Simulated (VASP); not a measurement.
Runs of VASP 6.6.1 on GeSO. The cell holds a slab with vacuum, 3 atoms: a = 3.171 Å, b = 3.171 Å, c = 32.000 Å, α = 90.00°, β = 90.00°, γ = 120.00°. The cell was built by a generator and needn't be a form met in nature.

```csv
cell,k mesh,smearing,gap on the mesh (eV),largest force (eV/Å)
"P3m1, 92.91 Å³/atom",15 × 15 × 1,gaussian 0.02 eV,0.57,0.04
"P3m1, 92.9 Å³/atom",15 × 15 × 1,gaussian 0.02 eV,(a),0.06
"P3m1, 72.61 Å³/atom",9 × 9 × 1,gaussian 0.1 eV,1.86,12.10
"strain along x +0.050, atoms relaxed",15 × 15 × 1,gaussian 0.02 eV,(b),0.06
```

Alike in all rows: task single point; level PBE+D3(BJ); potentials or basis VASP PAW PBE potentials, release 64 (Ge_d, O, S); no spin polarisation; cutoff (eV) 520.

Question: Fill in the values left out.

Answer: (a) 0.56; (b) 0.63.

A k mesh can miss the band edges, and the runs leave out spin-orbit coupling on Ge.

Time and hardware: 4 timed runs behind this (PBE+D3(BJ) single point; inputs of 3 atoms) took 1.7 to 13 min of wall time each, on one MPI rank of Intel Xeon Platinum 8259CL (Skylake/Cascade Lake). The hosts were shared with other jobs, which can slow a run.
